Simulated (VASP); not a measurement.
Write the native input for VASP 6.6.1 that does the following.

```
Task                   : relaxation of cell and atoms
Functional             : PBE
Potentials or basis    : VASP PAW PBE potentials, release 64 (Pb_d)
Cutoff                 : 600 eV
k mesh                 : 13 × 13 × 12
Occupations            : fermi-dirac, width 0.05 eV
Spin                   : no spin polarisation
Target pressure        : 0.25 GPa
Dipole correction      : no
Further INCAR settings : ALGO = Normal; EDIFF = 1e-06; IBRION = 2; EDIFFG = -0.005; NSW = 32; ISIF = 3
Target pressure        : 0.25 GPa
```

The structure of Pb lies in POSCAR:

```
Pb
1.0
    3.4079923226      0.0000000000      0.0000000000
   -1.7039961613      2.9514079273      0.0000000000
    0.0000000000      0.0000000000      3.2651043491
Pb
1
Direct
    0.0000000000      0.0000000000      0.0000000000
```

This isn't the form of Pb at room conditions, which is fcc.

These files were run (other wordings do the same):

INCAR

```
ALGO = Normal
EDIFF = 1E-6
EDIFFG = -0.005
ENCUT = 600
GGA = PE
IBRION = 2
ISIF = 3
ISMEAR = -1
LASPH = True
LCHARG = False
LREAL = False
LWAVE = False
NELM = 60
NSW = 32
PREC = Accurate
PSTRESS = 2.5
SIGMA = 0.05
```

KPOINTS

```
k-points
0
Gamma
  13 13 12
```

Potentials or basis: VASP PAW PBE potentials, release 64 (Pb_d).

The run is started by

```bash
$ cat potpaw_PBE.64/Pb_d/POTCAR > POTCAR
$ mpirun -np 1 vasp_std > vasp.out
```

Results of the run:

- Pressure after relaxing: 0.2 GPa
- Band gap on the k mesh: none (metal or under the smearing width)

Caveat: the relaxation stopped at its first step, so nothing moved; the cell is relaxed towards a set pressure, so the enthalpy falls and the energy may rise.

Run time: 29 s on 1 thread of Intel Xeon 6975P-C, on a shared host, peak memory 0.21 GiB.
